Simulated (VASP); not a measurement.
**EuTe (space group Fm-3m): computed properties**

These are PBEsol GGA, VASP's PBE PAW potentials (set 64) (plane waves; VASP 6.6.1) values and carry that method's errors.

```json
{
 "space_group": "Fm-3m (225)",
 "cell": "a = b = c = 6.418 Å, α = β = γ = 90.00°",
 "volume_per_atom": "33.05 Å³/atom",
 "band gap (over mesh and band path)": "1.04 eV",
 "smallest direct gap (over mesh and band path)": "1.83 eV",
 "hill_bulk_modulus": "41.9 GPa",
 "hill_shear_modulus": "26.0 GPa",
 "Poisson's ratio": "0.243",
 "band_edge_character_without_spin_orbit_coupling": "indirect, Γ to X",
 "band_gap_with_spin_orbit_coupling": "0.73 eV",
 "density": "7.02 g/cm³",
 "optical Γ-point spectrum (without LO–TO splitting)": "112 (×3) cm⁻¹",
 "C11": "109 GPa",
 "C12": "8.6 GPa",
 "C44": "16.2 GPa"
}
```

```cif
data_Eu4Te4
_chemical_formula_sum 'Eu4 Te4'
_space_group_name_H-M_alt 'Fm-3m'
_space_group_IT_number 225
_space_group_name_Hall '-F 4 2 3'
_cell_length_a 6.41850
_cell_length_b 6.41850
_cell_length_c 6.41850
_cell_angle_alpha 90.000
_cell_angle_beta 90.000
_cell_angle_gamma 90.000
loop_
_atom_site_label
_atom_site_type_symbol
_atom_site_symmetry_multiplicity
_atom_site_Wyckoff_symbol
_atom_site_fract_x
_atom_site_fract_y
_atom_site_fract_z
_atom_site_occupancy
Eu1 Eu 4 a 0.00000 0.00000 0.00000 1
Te1 Te 4 b 0.50000 0.50000 0.50000 1
```
(The calculation used a cell of 2 atoms; values per cell refer to that cell.)

The 4f electrons are frozen in the core of the lanthanide potential, so 4f levels, which can set the real gap, and their magnetism are missing.  Unless said otherwise, spin-orbit coupling is left out, though it shifts the bands of the heavy elements here.

The structure comes from a measured EuTe entry (Fm-3m) of the Crystallography Open Database, whose conditions weren't checked. It was relaxed first, which changed the volume by -7 %. Symmetry was kept, so distortions that lower it aren't found.
